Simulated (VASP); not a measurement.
NbRu (space group P4/mmm): computed properties

Computed with PBE GGA with D3 dispersion (Becke-Johnson damping), VASP's PBE PAW potentials (set 64) (plane waves; VASP).

```json
{
 "space_group": "P4/mmm (123)",
 "cell": "a = b = 3.045 Å, c = 3.335 Å, α = β = γ = 90.00°",
 "volume_per_atom": "15.46 Å^3/atom",
 "density": "10.42 g/cm³"
}
```

```xyz
2
Lattice="3.0445 0.0000 0.0000 0.0000 3.0445 0.0000 0.0000 0.0000 3.3348" Properties=species:S:1:pos:R:3 pbc="T T T"
Ru     1.5223     1.5223     1.6674
Nb     0.0000     0.0000     0.0000
```

The structure comes from a measured NbRu entry (P4/mmm) of the Crystallography Open Database, whose conditions weren't checked. It was relaxed first. Symmetry was kept, so distortions that lower it aren't found. The electron count is odd and the run is not spin-polarised, which forces a metal.
